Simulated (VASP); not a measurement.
Given:

```
CELL_PARAMETERS angstrom
      5.63057     0.00000     0.00000
      0.00000     5.63057     0.00000
      0.00000     0.00000     5.63057
ATOMIC_POSITIONS crystal
  Cs 0.00000 0.00000 0.00000
  Pb 0.50000 0.50000 0.50000
  Cl 0.50000 0.00000 0.50000
  Cl 0.00000 0.50000 0.50000
  Cl 0.50000 0.50000 0.00000
```

The numbers are results of r2SCAN+rVV10, VASP's PBE PAW potentials (set 64) (plane waves; VASP 6.6.1), not measurements. Settings: 520 eV cut-off, 5×5×5 Γ-centred mesh, tetrahedra with Blöchl corrections, potentials Cs_sv Pb_d Cl.

Unless said otherwise, spin-orbit coupling is left out, though it shifts the bands of the heavy elements here.

Problem. Tabulate the total density of states (states/eV per cell) against energy (eV; zero at the valence-band maximum or, without a gap, the Fermi level).

Solution. 
(E (eV), DOS (states/eV)): (-9.92, 0.00); (-9.70, 0.00); (-9.48, 0.00); (-9.37, 0.00); (-9.14, 0.00); (-8.92, 0.37); (-8.69, 0.85); (-8.58, 1.65); (-8.36, 48.7); (-8.13, 2.16); (-7.91, 1.67); (-7.80, 1.42); (-7.57, 0.77); (-7.35, 0.41); (-7.13, 0.17); (-6.90, 0.05); (-6.79, 0.02); (-6.57, 0.00); (-6.34, 0.00); (-6.12, 0.00); (-6.01, 0.00); (-5.78, 0.00); (-5.56, 0.00); (-5.34, 0.00); (-5.11, 0.00); (-5.00, 0.00); (-4.78, 0.21); (-4.55, 3.60); (-4.33, 3.36); (-4.22, 3.33); (-3.99, 3.32); (-3.77, 2.97); (-3.55, 3.86); (-3.43, 6.21); (-3.21, 3.75); (-2.99, 13.9); (-2.76, 15.5); (-2.54, 12.2); (-2.43, 7.39); (-2.20, 0.76); (-1.98, 1.00); (-1.75, 1.81); (-1.64, 1.30); (-1.42, 1.23); (-1.20, 1.49); (-0.97, 0.53); (-0.75, 0.32); (-0.64, 0.26); (-0.41, 0.00); (-0.19, 0.00); (0.04, 0.00); (0.15, 0.00); (0.37, 0.00); (0.60, 0.00); (0.82, 0.00); (0.93, 0.00); (1.16, 0.00); (1.38, 0.00); (1.60, 0.00); (1.83, 0.00); (1.94, 0.00); (2.16, 0.00); (2.39, 0.00); (2.61, 0.00); (2.72, 0.41); (2.95, 1.28); (3.17, 2.67); (3.39, 2.70); (3.62, 2.32); (3.73, 1.79); (3.95, 1.66); (4.18, 1.81); (4.40, 1.59); (4.51, 1.48); (4.74, 2.88); (4.96, 5.77); (5.18, 2.19); (5.30, 1.76); (5.52, 5.10); (5.74, 4.39)
Both band edges lie at R, which the 5×5×5 Γ-centred mesh misses. The density of states therefore lacks the tails at the edges, and its empty range is wider than the actual gap of 2.34 eV, which was found with a band path through R.
Within 2 eV below the valence-band maximum the largest weight inside VASP's projection spheres is Cl p, then Pb s.

The compound is CsPbCl3 in the cubic perovskite structure, the ideal cubic form; the compound distorts at low or room temperature. It was relaxed first.
